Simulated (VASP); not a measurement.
# K2LiScI6 (Fm-3m) in VASP: single point with PBEsol

Aim: the single point of K2LiScI6 with PBEsol.

Program: VASP 6.6.1. These are calculated values, not measurements. Logs are shortened: lines on timing, memory, paths and dates and some standing lists are left out, and cuts for length are marked.

## 1. The cell of the first run

The structure is cubic, space group Fm-3m (No. 225). Conventional cell: a = 11.216 Å, b = 11.216 Å, c = 11.216 Å, α = 90.00°, β = 90.00°, γ = 90.00°. Within 5.2 Å of K (site symmetry -43m) lie 12 I at 3.97 Å and 4 Li at 4.86 Å and 4 Sc at 4.86 Å. Li (site symmetry m-3m) has 6 I at 2.80 Å within 3.7 Å. Within 3.7 Å of Sc (site symmetry m-3m) lie 6 I at 2.81 Å. Within 3.7 Å of I (site symmetry 4mm) lie 1 Li at 2.80 Å and 1 Sc at 2.81 Å.

## 2. Single point, PBEsol

Contents of INCAR:

```
SYSTEM = K2LiScI6
PREC = Accurate
ENCUT = 520
EDIFF = 1E-7
ISMEAR = 0
SIGMA = 0.01
LREAL = .False.
LASPH = .True.
NELM = 100
ALGO = Normal
ISIF = 2
LWAVE = .False.
LCHARG = .True.
GGA = PS
LELF = .True.
LVHAR = .True.
NBANDS = 48
LUSENCCL = .False.
```

Contents of KPOINTS:

```
Automatic mesh
0
Gamma
  2 2 2
  0 0 0
```

Contents of POSCAR:

```
K2LiScI6
1.0
    0.0000000000      5.6080011797      5.6080011797
    5.6080011797      0.0000000000      5.6080011797
    5.6080011797      5.6080011797      0.0000000000
K Li Sc I
2 1 1 6
Direct
    0.2500000000      0.2500000000      0.2500000000
    0.7500000000      0.7500000000      0.7500000000
    0.0000000000      0.0000000000      0.0000000000
    0.5000000000      0.5000000000      0.5000000000
    0.2494665645      0.7505334355      0.7505334355
    0.2494665645      0.7505334355      0.2494665645
    0.7505334355      0.2494665645      0.7505334355
    0.7505334355      0.2494665645      0.2494665645
    0.7505334355      0.7505334355      0.2494665645
    0.2494665645      0.2494665645      0.7505334355
```

Potentials or basis: VASP PAW PBE potentials, release 64 (K_sv, Li_sv, Sc_sv, I).

Launch:

```
$ cat potpaw_PBE.64/K_sv/POTCAR potpaw_PBE.64/Li_sv/POTCAR potpaw_PBE.64/Sc_sv/POTCAR potpaw_PBE.64/I/POTCAR > POTCAR
$ mpirun -np 1 vasp_std > vasp.out
```

OUTCAR:

```text
SYSTEM = K2LiScI6
   PREC = Accurate
   ENCUT = 520
   EDIFF = 1E-7
   ISMEAR = 0
   LREAL = .False.
   LASPH = .True.
   NELM = 100
   ISIF = 2
   GGA = PS

 ion  position               nearest neighbor table
   1  0.250  0.250  0.250-
   2  0.750  0.750  0.750-
   3  0.000  0.000  0.000-   5 2.80   6 2.80   7 2.80   8 2.80   9 2.80  10 2.80
   4  0.500  0.500  0.500-   5 2.81   6 2.81   7 2.81   8 2.81   9 2.81  10 2.81
   5  0.249  0.751  0.751-   3 2.80   4 2.81
   6  0.249  0.751  0.249-   3 2.80   4 2.81
   7  0.751  0.249  0.751-   3 2.80   4 2.81
   8  0.751  0.249  0.249-   3 2.80   4 2.81
   9  0.751  0.751  0.249-   3 2.80   4 2.81
  10  0.249  0.249  0.751-   3 2.80   4 2.81

  LATTYP: Found a face centered cubic cell.
 ALAT       =    11.2160023594

  Lattice vectors:

 A1 = (   0.0000000000,   5.6080011797,   5.6080011797)
 A2 = (   5.6080011797,   0.0000000000,   5.6080011797)
 A3 = (   5.6080011797,   5.6080011797,   0.0000000000)

Analysis of symmetry for initial positions (statically):
=====================================================================
 Subroutine PRICEL returns:
 Original cell was already a primitive cell.

 Routine SETGRP: Setting up the symmetry group for a
 face centered cubic supercell.

 Subroutine GETGRP returns: Found 48 space group operations
 (whereof 48 operations were pure point group operations)
 out of a pool of 48 trial point group operations.

The static configuration has the point symmetry O_h .

Analysis of symmetry for dynamics (positions and initial velocities):
=====================================================================
 Subroutine PRICEL returns:
 Original cell was already a primitive cell.

 Routine SETGRP: Setting up the symmetry group for a
 face centered cubic supercell.

 Subroutine GETGRP returns: Found 48 space group operations
 (whereof 48 operations were pure point group operations)
 out of a pool of 48 trial point group operations.

The dynamic configuration has the point symmetry O_h .

 Subroutine INISYM returns: Found 48 space group operations
 (whereof 48 operations are pure point group operations),
 and found     1 'primitive' translations

----------------------------------------------------------------------------------------

                                     Primitive cell

  volume of cell :     352.7397

  direct lattice vectors                    reciprocal lattice vectors
     0.000000000  5.608001180  5.608001180    -0.089158326  0.089158326  0.089158326
     5.608001180  0.000000000  5.608001180     0.089158326 -0.089158326  0.089158326
     5.608001180  5.608001180  0.000000000     0.089158326  0.089158326 -0.089158326

  length of vectors
     7.930911326  7.930911326  7.930911326     0.154426751  0.154426751  0.154426751

  position of ions in fractional coordinates (direct lattice)
     0.250000000  0.250000000  0.250000000
     0.750000000  0.750000000  0.750000000
     0.000000000  0.000000000  0.000000000
     0.500000000  0.500000000  0.500000000
     0.249466564  0.750533436  0.750533436
     0.249466564  0.750533436  0.249466564
     0.750533436  0.249466564  0.750533436
     0.750533436  0.249466564  0.249466564
     0.750533436  0.750533436  0.249466564
     0.249466564  0.249466564  0.750533436

  ion indices of the primitive-cell ions
   primitive index   ion index
                 1           1
                 2           2
                 3           3
                 4           4
                 5           5
                 6           6
                 7           7
                 8           8
                 9           9
                10          10

----------------------------------------------------------------------------------------

 KPOINTS: Automatic mesh

Automatic generation of k-mesh.
 Grid dimensions read from file:
 generate k-points for:    2    2    2

 Generating k-lattice:

  Cartesian coordinates                     Fractional coordinates (reciprocal lattice)
    -0.044579163  0.044579163  0.044579163     0.500000000  0.000000000  0.000000000
     0.044579163 -0.044579163  0.044579163     0.000000000  0.500000000  0.000000000
     0.044579163  0.044579163 -0.044579163     0.000000000  0.000000000  0.500000000

  Length of vectors
     0.077213376  0.077213376  0.077213376

  Shift w.r.t. Gamma in fractional coordinates (k-lattice)
     0.000000000  0.000000000  0.000000000

 Subroutine IBZKPT returns following result:
 ===========================================

 Found      3 irreducible k-points:

 Following reciprocal coordinates:
            Coordinates               Weight
  0.000000  0.000000  0.000000      1.000000
  0.500000  0.000000  0.000000      4.000000
  0.500000  0.500000  0.000000      3.000000
   k-points           NKPTS =      3   k-points in BZ     NKDIM =      3   number of bands    NBANDS=     48
   number of dos      NEDOS =    301   number of ions     NIONS =     10
   total plane-waves  NPLWV = 216000
   dimension x,y,z NGX =    60 NGY =   60 NGZ =   60
   dimension x,y,z NGXF=   120 NGYF=  120 NGZF=  120
   ions per type =               2   1   1   6
   NGX,Y,Z   is equivalent  to a cutoff of  12.58, 12.58, 12.58 a.u.
   NGXF,Y,Z  is equivalent  to a cutoff of  25.15, 25.15, 25.15 a.u.
 SYSTEM =  K2LiScI6
   PREC   = accura    normal or accurate (medium, high low for compatibility)
   ISTART =      0    job   : 0-new  1-cont  2-samecut
   ICHARG =      2    charge: 1-file 2-atom 10-const
   ISPIN  =      1    spin polarized calculation?
   LNONCOLLINEAR =      F non collinear calculations
   LSORBIT =      F    spin-orbit coupling
   LASPH  =      T    aspherical Exc in radial PAW
   ENCUT  =  520.0 eV  38.22 Ry    6.18 a.u.  14.75 14.75 14.75*2*pi/ulx,y,z
   NELM   =    100;   NELMIN=  2; NELMDL= -5     # of ELM steps
   EDIFF  = 0.1E-06   stopping-criterion for ELM
   LREAL  =      F    real-space projection
   EDIFFG = 0.1E-05   stopping-criterion for IOM
   NSW    =      0    number of steps for IOM
   IBRION =     -1    ionic relax: 0-MD 1-quasi-New 2-CG
   NFREE  =      0    steps in history (QN), initial steepest desc. (CG)
   ISIF   =      2    stress and relaxation
   ISYM   =      2    0-nonsym 1-usesym 2-fastsym
   POTIM  = 0.5000    time-step for ionic-motion
   TEBEG  =    0.0;   TEEND  =   0.0 temperature during run
   PSTRESS=    0.0 pullay stress
   NELECT =      74.0000    total number of electrons
   NUPDOWN=      -1.0000    fix difference up-down
   EMIN   =  10.00;   EMAX   =-10.00  energy-range for DOS
   EFERMI =   0.00;   METHOD = LEGACY
   ISMEAR =     0;   SIGMA  =   0.01  broadening in eV -4-tet -1-fermi 0-gaus
   EFERMI_NEDOS =   21; number of points for ismear=-14 and -15
   IALGO  =     38    algorithm
   IMIX   =      4    mixing-type and parameters
     AMIX     =   0.40;   BMIX     =  1.00
     AMIX_MAG =   1.60;   BMIX_MAG =  1.00
  volume/ion in A,a.u.               =      35.27       238.04
  Fermi-wavevector in a.u.,A,eV,Ry     =   0.972749  1.838228 12.874376  0.946240
  Thomas-Fermi vector in A             =   2.103072
   LORBIT       =      0    0 simple, 1 ext, 2 COOP (PROOUT), +10 PAW based schemes
   GGA     = PS    functional components
   LHFCALC =     F    Hartree Fock is set to
   AEXX    =    0.0000 exact exchange contribution
   IVDW    =     0    specifies the selected vdW correction
   LEPSILON=     F    determine dielectric tensor
   LRPA    =     F    only Hartree local field effects (RPA)
 non-spin polarized calculation
 Gauss-broadening in eV      SIGMA  =   0.01
  energy-cutoff  :      520.00
  volume of cell :      352.74
 maximum number of plane-waves:      9558
 NGX is ok and might be reduce to    60
   NGX = 29   NGY = 29   NGZ = 29

 number of electron      74.0000010 magnetization

 Free energy of the ion-electron system (eV)
  ---------------------------------------------------
  ext. energy  EPLUGINS =         0.00000000
  ---------------------------------------------------
  free energy    TOTEN  =       -33.88873007 eV

  energy without entropy =      -33.88873007  energy(sigma->0) =      -33.88873007

 E-fermi :   2.3336     XC(G=0):  -8.2394

 val. band max:        2.2221004340   @ k =   0.0000   0.0000   0.0000
 cond. band min:       4.1284966336   @ k =   0.0000   0.0000   0.0000
 fundamental gap:      1.9063961996
 Fermi energy:         2.3335820713

 k-point     1 :       0.0000    0.0000    0.0000
  band No.  band energies     occupation
      1     -47.2149      2.00000
      2     -42.8550      2.00000
      3     -27.4257      2.00000
      4     -27.4254      2.00000
      5     -25.9333      2.00000
      6     -25.9333      2.00000
[... 40 lines left out ...]
     47       6.9063      0.00000
     48       7.2162      0.00000

 k-point     2 :       0.5000    0.0000    0.0000
  band No.  band energies     occupation
      1     -47.2149      2.00000
      2     -42.8551      2.00000
      3     -27.4256      2.00000
      4     -27.4256      2.00000
      5     -25.9333      2.00000
      6     -25.9333      2.00000
[... 40 lines left out ...]
     47       7.8132      0.00000
     48       7.8693      0.00000

 k-point     3 :       0.5000    0.5000    0.0000
  band No.  band energies     occupation
      1     -47.2149      2.00000
      2     -42.8551      2.00000
      3     -27.4256      2.00000
      4     -27.4255      2.00000
      5     -25.9333      2.00000
      6     -25.9333      2.00000
[... 40 lines left out ...]
     47       8.1981      0.00000
     48       8.1981      0.00000

------------------------ aborting loop because EDIFF is reached ----------------------------------------

  FORCE on cell =-STRESS in cart. coord.  units (eV):
  Direction    XX          YY          ZZ          XY          YZ          ZX
  --------------------------------------------------------------------------------------
  -------------------------------------------------------------------------------------
  Total        3.6473604      3.6473604      3.6473604     -0.0000000     -0.0000000      0.0000000
  in kB       16.5666608     16.5666608     16.5666608     -0.0000000     -0.0000000      0.0000000
  external PRESSURE =      16.5666608 kB  Pullay stress =       0.0000000 kB

 VOLUME and BASIS-vectors are now :
 -----------------------------------------------------------------------------
  energy-cutoff  :      520.00
  volume of cell :      352.74
      direct lattice vectors                 reciprocal lattice vectors
     0.000000000  5.608001180  5.608001180    -0.089158326  0.089158326  0.089158326
     5.608001180  0.000000000  5.608001180     0.089158326 -0.089158326  0.089158326
     5.608001180  5.608001180  0.000000000     0.089158326  0.089158326 -0.089158326

 POSITION                                       TOTAL-FORCE (eV/Angst)
 -----------------------------------------------------------------------------------
      2.80400      2.80400      2.80400        -0.000000      0.000000     -0.000000
      8.41200      8.41200      8.41200         0.000000     -0.000000     -0.000000
      0.00000      0.00000      0.00000         0.000000      0.000000     -0.000000
      5.60800      5.60800      5.60800         0.000000      0.000000     -0.000000
      8.41798      5.60800      5.60800        -0.009760      0.000000     -0.000000
      5.60800      2.79802      5.60800         0.000000      0.009760     -0.000000
      5.60800      8.41798      5.60800         0.000000     -0.009760     -0.000000
      2.79802      5.60800      5.60800         0.009760      0.000000     -0.000000
      5.60800      5.60800      8.41798         0.000000      0.000000     -0.009760
      5.60800      5.60800      2.79802         0.000000      0.000000      0.009760
 -----------------------------------------------------------------------------------
    total drift:                               -0.000000     -0.000000     -0.000000

  FREE ENERGIE OF THE ION-ELECTRON SYSTEM (eV)
  ---------------------------------------------------
  free  energy   TOTEN  =       -33.8887300712 eV

  energy  without entropy=      -33.8887300712  energy(sigma->0) =      -33.88873007
```

Wall time 39 s (1 × NVIDIA H100 80GB with 1 thread of AMD EPYC 7R13 (Zen 3), shared host); peak memory 1.4 GiB.

What came out:

- Free energy: -33.8887 eV
- Largest force: 0.010 eV/Å
- Band gap on the k mesh: 1.91 eV

Forces on the atoms (eV/Å):
```
K    0.000  0.000  0.000
K    0.000  0.000  0.000
Li   0.000  0.000  0.000
Sc   0.000  0.000  0.000
I   -0.010  0.000  0.000
I    0.000  0.010  0.000
I    0.000 -0.010  0.000
I    0.010  0.000  0.000
I    0.000  0.000 -0.010
I    0.000  0.000  0.010
```

Caveat: the k points lie up to 0.49 Å⁻¹ apart; the cutoff is under 1.25 times the usual one of these potentials, so pressure, stress and relaxed cells hold a basis-set (Pulay) error; the PAW data sets were made with another functional, which shifts forces and pressure a little; spin-orbit coupling is left out, which moves the levels of the heavy elements. A k mesh can miss the band edges.
